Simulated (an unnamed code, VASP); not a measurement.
# Cu: VASP beside the unnamed code, part 2 of 2

One calculation is typed for both programs; each brings its own data sets. How far apart do they land? Of the first pair: The structure shown is the start of the unnamed-code relaxation below; VASP solves that cell, so the two are compared at the walk's first step.

VASP 6.6.1 and the unnamed code.

So far: The structure; the unnamed code: relaxation, PBEsol; VASP: single point, PBEsol, start cell, pair 1.

**4. Differences**

Known differences besides the potentials themselves: the data sets hold 190 valence electrons in the unnamed code (on its PAW soft_1 files) and 110 in VASP; the cutoff is 420 eV in the unnamed code and 520 eV in VASP; the unnamed code makes its cores anew for this functional, VASP keeps those of its PBE data sets. Total energies have different zeros and are not compared.

Forces (eV/Å; atoms numbered as in POSCAR):

```csv
atom,"unnamed code x, y, z","VASP x, y, z"
Cu1,"0.000, 0.000, -0.280","0.000, 0.000, -0.258"
Cu2,"0.000, 0.000, -0.005","0.000, 0.000, -0.004"
Cu3,"0.000, 0.000, 0.028","0.000, 0.000, 0.029"
Cu4,"0.000, 0.000, 0.018","0.000, 0.000, 0.020"
Cu5,"0.000, 0.000, 0.004","0.000, 0.000, 0.003"
Cu6,"0.000, 0.000, -0.004","0.000, 0.000, -0.003"
Cu7,"0.000, 0.000, -0.018","0.000, 0.000, -0.020"
Cu8,"0.000, 0.000, -0.028","0.000, 0.000, -0.029"
Cu9,"0.000, 0.000, 0.005","0.000, 0.000, 0.004"
Cu10,"0.000, 0.000, 0.280","0.000, 0.000, 0.258"
```

The forces differ by 5.8 meV/Å r.m.s., which is 8.7 % of the r.m.s. force of 0.067 eV/Å (both taken over all components). Where the cell holds vacuum, a pressure given here is an average over it and none of the material.

**5. The unnamed code: relaxation, PBEsol**

This run makes the geometry at which the two programs are then compared.

The structure compared here is the end of the unnamed-code relaxation.

This is the run of step 2 again, met here at its other cell.

**6. VASP: single point, PBEsol, relaxed atoms in a fixed cell, pair 2**

The same cell, functional, mesh and smearing now go to VASP, with its own data sets.

Contents of INCAR:

```
SYSTEM = Cu
PREC = Accurate
ENCUT = 520
EDIFF = 1E-06
NELM = 120
ISMEAR = -1
SIGMA = 0.05
LREAL = .FALSE.
ALGO = Normal
GGA = PS
NBANDS = 68
LASPH = .TRUE.
LORBIT = 11
LWAVE = .FALSE.
LCHARG = .FALSE.
ISIF = 2
GGA_COMPAT = .FALSE.
KPAR = 2
```

Contents of POSCAR:

```
Cu
1.0
    2.5561910140      0.0000000000      0.0000000000
    1.2780955070      2.2137263550      0.0000000000
    0.0000000000      0.0000000000     32.7840910081
Cu
10
Direct
    0.0000000000      0.0000000000      0.7801255564
    0.6666666667      0.6666666667      0.7188435129
    0.3333333333      0.3333333333      0.6572670585
    0.0000000000      0.0000000000      0.5954939340
    0.6666666667      0.6666666667      0.5318313110
    0.3333333333      0.3333333333      0.4681686890
    0.0000000000      0.0000000000      0.4045060660
    0.6666666667      0.6666666667      0.3427329415
    0.3333333333      0.3333333333      0.2811564871
    0.0000000000      0.0000000000      0.2198744436
```

Contents of KPOINTS:

```
Automatic mesh
0
Gamma
12 12 1
0 0 0
```

Potentials, in the order of the species: Cu (PBE family, release 64).

Run with:

```bash
$ mpirun -np 2 vasp_std
```

Numbers of over 12 decimals in the logs are rounded to 6 here.

Log:

```text
[banner, memory and clock lines left out]
running    2 mpi-ranks, on    1 nodes
[...]
[... a notice as in an earlier step ...]

 LDA part: xc-table for (Slater+PW92), standard interpolation
 POSCAR, INCAR and KPOINTS ok, starting setup
[...]
entering main loop
       N       E                     dE             d eps       ncg     rms          rms(c)
DAV:   1     0.107597213055E+04    0.10760E+04   -0.48033E+04  2592   0.256E+03
DAV:   2     0.114610741165E+03   -0.96136E+03   -0.92934E+03  2584   0.499E+02
DAV:   3    -0.446356477290E+02   -0.15925E+03   -0.14655E+03  2604   0.244E+02
DAV:   4    -0.522259148446E+02   -0.75903E+01   -0.74740E+01  2844   0.751E+01
[...]
DAV:  25    -0.418786272354E+02   -0.80665E-05   -0.10742E-06  1632   0.156E-02    0.704E-04
DAV:  26    -0.418786291422E+02   -0.19068E-05   -0.21808E-07  1532   0.543E-03    0.559E-04
DAV:  27    -0.418786299466E+02   -0.80435E-06   -0.59880E-08  1512   0.406E-03
   1 F= -.41878630E+02 E0= -.41860868E+02  d E =-.355233E-01
```

From OUTCAR (step 6):

```text
  Total       -3.7803236     -3.7803236     -0.7980169      0.0000000      0.0000000     -0.0000000
  in kB      -32.6481948    -32.6481948     -6.8919525      0.0000000      0.0000000     -0.0000000
  external PRESSURE =     -24.0627807 kB  Pullay stress =       0.0000000 kB

 POSITION                                       TOTAL-FORCE (eV/Angst)
 -----------------------------------------------------------------------------------
      0.00000      0.00000     25.57571        -0.000000     -0.000000      0.046738
      2.55619      1.47582     23.56663        -0.000000     -0.000000     -0.002851
      1.27810      0.73791     21.54790        -0.000000      0.000000     -0.001667
      0.00000      0.00000     19.52273         0.000000     -0.000000     -0.238679
      2.55619      1.47582     17.43561         0.000000      0.000000     -0.015928
      1.27810      0.73791     15.34848        -0.000000     -0.000000      0.015928
      0.00000      0.00000     13.26136        -0.000000     -0.000000      0.238679
      2.55619      1.47582     11.23619         0.000000     -0.000000      0.001667
      1.27810      0.73791      9.21746         0.000000      0.000000      0.002851
      0.00000      0.00000      7.20838        -0.000000     -0.000000     -0.046738
 -----------------------------------------------------------------------------------
    total drift:                                0.000000     -0.000000      0.000000

  FREE ENERGIE OF THE ION-ELECTRON SYSTEM (eV)
  ---------------------------------------------------
  free  energy   TOTEN  =       -41.8786299466 eV

  energy  without entropy=      -41.8431066320  energy(sigma->0) =      -41.86086829

[... 2 parts as in an earlier step ...]

[... 1 further part left out ...]
[key lines of the parts left out:]
E-fermi :   2.9510
```

**7. Differences**

What differs besides the data sets and the points named for the pairs above, as far as they apply: the data sets hold 190 valence electrons in the unnamed code (on its PAW soft_1 files) and 110 in VASP. Total energies have different zeros and are not compared.

Forces (eV/Å; atoms numbered as in POSCAR):

```csv
atom,"unnamed code x, y, z","VASP x, y, z"
Cu1,"0.000, 0.000, 0.022","0.000, 0.000, 0.047"
Cu2,"0.000, 0.000, -0.003","0.000, 0.000, -0.003"
Cu3,"0.000, 0.000, -0.003","0.000, 0.000, -0.002"
Cu4,"0.000, 0.000, -0.240","0.000, 0.000, -0.239"
Cu5,"0.000, 0.000, -0.014","0.000, 0.000, -0.016"
Cu6,"0.000, 0.000, 0.014","0.000, 0.000, 0.016"
Cu7,"0.000, 0.000, 0.240","0.000, 0.000, 0.239"
Cu8,"0.000, 0.000, 0.003","0.000, 0.000, 0.002"
Cu9,"0.000, 0.000, 0.003","0.000, 0.000, 0.003"
Cu10,"0.000, 0.000, -0.022","0.000, 0.000, -0.047"
```

The forces differ by 6.5 meV/Å r.m.s., which is 10.3 % of the r.m.s. force of 0.063 eV/Å (both taken over all components). Where the cell holds vacuum, a pressure given here is an average over it and none of the material.

**8. VASP: single point, PBEsol, pair 3**

A single point takes one fixed geometry, so differences don't come from the geometry; what else differs is listed under the comparison.

INCAR is that of step 6.

POSCAR is that of step 6.

Contents of KPOINTS:

```
Automatic mesh
0
Gamma
18 18 1
0 0 0
```

Run with:

```bash
$ mpirun -np 2 vasp_std
```

Log:

```text
[... set-up lines as in an earlier step ...]
 entering main loop
       N       E                     dE             d eps       ncg     rms          rms(c)
DAV:   1     0.106770047119E+04    0.10677E+04   -0.48262E+04  5040   0.256E+03
DAV:   2     0.112172036739E+03   -0.95553E+03   -0.92291E+03  5032   0.495E+02
DAV:   3    -0.447585704174E+02   -0.15693E+03   -0.14425E+03  5080   0.242E+02
DAV:   4    -0.522498403715E+02   -0.74913E+01   -0.73762E+01  5572   0.743E+01
[...]
DAV:  25    -0.419267433985E+02   -0.51352E-05   -0.12950E-06  3176   0.161E-02    0.108E-03
DAV:  26    -0.419267459750E+02   -0.25766E-05   -0.27063E-07  3032   0.547E-03    0.777E-04
DAV:  27    -0.419267464873E+02   -0.51228E-06   -0.64008E-08  3012   0.351E-03
   1 F= -.41926746E+02 E0= -.41917015E+02  d E =-.194639E-01
```

Parts of OUTCAR (step 8):

```text
  Total       -3.9914387     -3.9914387     -0.6663218      0.0000000      0.0000000      0.0000000
  in kB      -34.4714586    -34.4714586     -5.7545877      0.0000000      0.0000000      0.0000000
  external PRESSURE =     -24.8991683 kB  Pullay stress =       0.0000000 kB

 POSITION                                       TOTAL-FORCE (eV/Angst)
 -----------------------------------------------------------------------------------
      0.00000      0.00000     25.57571         0.000000     -0.000000      0.035094
      2.55619      1.47582     23.56663        -0.000000      0.000000      0.033293
      1.27810      0.73791     21.54790        -0.000000     -0.000000     -0.015978
      0.00000      0.00000     19.52273         0.000000     -0.000000     -0.237521
      2.55619      1.47582     17.43561         0.000000      0.000000     -0.030982
      1.27810      0.73791     15.34848         0.000000     -0.000000      0.030982
      0.00000      0.00000     13.26136         0.000000     -0.000000      0.237521
      2.55619      1.47582     11.23619        -0.000000      0.000000      0.015978
      1.27810      0.73791      9.21746        -0.000000      0.000000     -0.033293
      0.00000      0.00000      7.20838         0.000000     -0.000000     -0.035094
 -----------------------------------------------------------------------------------
    total drift:                                0.000000     -0.000000      0.000000

  FREE ENERGIE OF THE ION-ELECTRON SYSTEM (eV)
  ---------------------------------------------------
  free  energy   TOTEN  =       -41.9267464873 eV

  energy  without entropy=      -41.9072825925  energy(sigma->0) =      -41.91701454

[... 1 part as in an earlier step ...]

[... 2 further parts left out ...]
[key lines of the parts left out:]
E-fermi :   2.9758
```

**9. The unnamed code: single point, PBEsol, pair 3**

The same cell, functional, mesh and smearing now go to the unnamed code, which takes its cutoff from its data sets.

The cell is taken from a series of runs on this material, whose earlier steps may have relaxed, scaled, displaced or heated it; both programs get it as it stands.

Contents of input.yaml:

```yaml
crystal:
  lattice:
    - [2.556191014, 0.0, 0.0]
    - [1.278095507, 2.213726355, 0.0]
    - [0.0, 0.0, 32.7840910081]
  atoms:
    - { symbol: Cu, position: [0.0, 0.0, 0.7801255564] }
    - { symbol: Cu, position: [0.6666666667, 0.6666666667, 0.7188435129] }
    - { symbol: Cu, position: [0.3333333333, 0.3333333333, 0.6572670585] }
    - { symbol: Cu, position: [0.0, 0.0, 0.595493934] }
    - { symbol: Cu, position: [0.6666666667, 0.6666666667, 0.531831311] }
    - { symbol: Cu, position: [0.3333333333, 0.3333333333, 0.468168689] }
    - { symbol: Cu, position: [0.0, 0.0, 0.404506066] }
    - { symbol: Cu, position: [0.6666666667, 0.6666666667, 0.3427329415] }
    - { symbol: Cu, position: [0.3333333333, 0.3333333333, 0.2811564871] }
    - { symbol: Cu, position: [0.0, 0.0, 0.2198744436] }
kpoints:
  mp_grid: { grid: [18, 18, 1] }
scf:
  occupations: { method: fermi_dirac, width: 0.05 }
  n_extra_bands: 10
hamiltonian:
  xc: pbesol
  pseudopotentials: { kind: paw, paw: { folder: soft_1 }, xc_functional: pbe }
output:
  forces: true
  write_potential: true
  volumetric_format: []
  dos:
    projected: true
    de: 0.05
    e_range: [-30, 12]
    method: { smearing: { sigma: 0.15, scheme: gaussian } }
  eigenstates:
    kpoints:
      - [-0.33333333, 0.33333333, 0.0]
      - [-0.36666667, 0.31666667, 0.0]
      - [-0.4, 0.3, 0.0]
      - [-0.43333333, 0.28333333, 0.0]
      - [-0.46666667, 0.26666667, 0.0]
      - [0.5, 0.25, 0.0]
      - [0.46666667, 0.23333333, 0.0]
      - [0.43333333, 0.21666667, 0.0]
      - [0.4, 0.2, 0.0]
      - [0.36666667, 0.18333333, 0.0]
      - [0.33333333, 0.16666667, 0.0]
      - [0.3, 0.15, 0.0]
      - [0.26666667, 0.13333333, 0.0]
      - [0.23333333, 0.11666667, 0.0]
      - [0.2, 0.1, 0.0]
      - [0.16666667, 0.08333333, 0.0]
      - [0.13333333, 0.06666667, 0.0]
      - [0.1, 0.05, 0.0]
      - [0.06666667, 0.03333333, 0.0]
      - [0.03333333, 0.01666667, 0.0]
      - [0.0, 0.0, 0.0]
      - [0.02777778, 0.0, 0.0]
      - [0.05555556, 0.0, 0.0]
      - [0.08333333, 0.0, 0.0]
      - [0.11111111, 0.0, 0.0]
      - [0.13888889, 0.0, 0.0]
      - [0.16666667, 0.0, 0.0]
      - [0.19444444, 0.0, 0.0]
      - [0.22222222, 0.0, 0.0]
      - [0.25, 0.0, 0.0]
      - [0.27777778, 0.0, 0.0]
      - [0.30555556, 0.0, 0.0]
      - [0.33333333, 0.0, 0.0]
      - [0.36111111, 0.0, 0.0]
      - [0.38888889, 0.0, 0.0]
      - [0.41666667, 0.0, 0.0]
      - [0.44444444, 0.0, 0.0]
      - [0.47222222, 0.0, 0.0]
      - [0.5, 0.0, 0.0]
      - [-0.48333333, 0.03333333, 0.0]
      - [-0.46666667, 0.06666667, 0.0]
      - [-0.45, 0.1, 0.0]
      - [-0.43333333, 0.13333333, 0.0]
      - [-0.41666667, 0.16666667, 0.0]
      - [-0.4, 0.2, 0.0]
      - [-0.38333333, 0.23333333, 0.0]
      - [-0.36666667, 0.26666667, 0.0]
      - [-0.35, 0.3, 0.0]
    e_range: [-8.0, 4.0]
    unfold:
      supercell_matrix: [[1, 0, 0], [0, 1, 0], [0, 0, 1]]
      layers:
        axis: 3
        edges: [0.097864, 0.311944, 0.407929, 0.592071, 0.688055, 0.902135]
```

Run with:

```bash
$ dft run input.yaml --threads 4 --pin off --max-ram 11264MiB --backend cpu --events-out ev --progress --plain --runs-dir out
```

Log:

```text
[...]
Crystal: 10 atoms, lattice volume = 185.516 Å³
Basis set: ecut = 420 eV, 3727 PW (Γ), exchange–correlation on 36×36×450 points (8 copies of the dense FFT grid, shifted against one another)
Bands: 105, of which v1, the nominal top of the filled ones, is band 95 counted from 1 (94 counted from 0)
Symmetry: 12 space group operations
[...]
k-points: 37 of 324
[...]
--- Band table (eV; the first three rows and the last of 37) ---
  k-point 0: bands = [... 91 lower, 6.7273, 6.8294, 6.8607, 6.8607, 6.9635, 6.9635, 6.9822, 6.9822, ... 6 higher]
  k-point 1: bands = [... 91 lower, 6.7298, 6.7694, 6.8278, 6.8628, 6.9656, 6.9847, 6.9912, 7.4016, ... 6 higher]
  k-point 2: bands = [... 91 lower, 6.7136, 6.7360, 6.8685, 6.9715, 6.9843, 6.9919, 7.3786, 7.9818, ... 6 higher]
  k-point 36: bands = [... 91 lower, 11.7411, 11.7411, 11.7876, 11.8677, 11.8677, 11.9727, 12.1654, 12.1654, ... 6 higher]
[key lines of the parts left out:]
SCF converged after 13 iterations
Free energy (F): -65886.594522 eV
Fermi energy:    8.545365 eV
```

Run time: 33 s. Hardware: 4 threads of Arm Neoverse V2, shared host; peak memory 1.2 GiB.

**10. Side by side**

What differs besides the data sets and the points named for the pairs above, as far as they apply: the data sets hold 190 valence electrons in the unnamed code (on its PAW soft_1 files) and 110 in VASP. Total energies have different zeros and are not compared.

Forces (eV/Å; atoms numbered as in POSCAR):

```csv
atom,"unnamed code x, y, z","VASP x, y, z"
Cu1,"0.000, 0.000, 0.008","0.000, 0.000, 0.035"
Cu2,"0.000, 0.000, 0.033","0.000, 0.000, 0.033"
Cu3,"0.000, 0.000, -0.018","0.000, 0.000, -0.016"
Cu4,"0.000, 0.000, -0.238","0.000, 0.000, -0.238"
Cu5,"0.000, 0.000, -0.031","0.000, 0.000, -0.031"
Cu6,"0.000, 0.000, 0.031","0.000, 0.000, 0.031"
Cu7,"0.000, 0.000, 0.238","0.000, 0.000, 0.238"
Cu8,"0.000, 0.000, 0.018","0.000, 0.000, 0.016"
Cu9,"0.000, 0.000, -0.033","0.000, 0.000, -0.033"
Cu10,"0.000, 0.000, -0.008","0.000, 0.000, -0.035"
```

The forces differ by 7.0 meV/Å r.m.s., which is 11.0 % of the r.m.s. force of 0.063 eV/Å (both taken over all components). Where the cell holds vacuum, a pressure given here is an average over it and none of the material.

**11. Summary of results**

| Item | Value |
| --- | --- |
| r.m.s. force difference (single point, PBEsol, start cell, pair 1) | 5.8 meV/Å |
| r.m.s. force difference (single point, PBEsol, relaxed atoms in a fixed cell, pair 2) | 6.5 meV/Å |
| r.m.s. force difference (single point, PBEsol, pair 3) | 7.0 meV/Å |

**Reading.** The r.m.s. force difference is 7.0 meV/Å (single point, PBEsol, pair 3), within the 12 meV/Å picked in this series as the mark of a large difference. The data sets hold unlike numbers of valence electrons (190 in the unnamed code and 110 in VASP), so part of the differences may come from the potentials. Pairs 2 and 3 hold one cell, so they aren't independent. How closely two codes agree says nothing of how well the functional describes the real material.

[Lines on the potential files, build, host, timing and source positions are cut from VASP's logs without a mark.]

[Logs are printed without paths, hosts, clocks, repeated set-up lines and the standing remarks that a program may print on its own settings, such as how far it seeks lower states.]

[Hosts, paths, dates, database ids (printed as entryN), source tags and the programs' standing remarks are cut or masked in the printed files.]

[VASP runs that did not converge can be left out without a line of their own.]
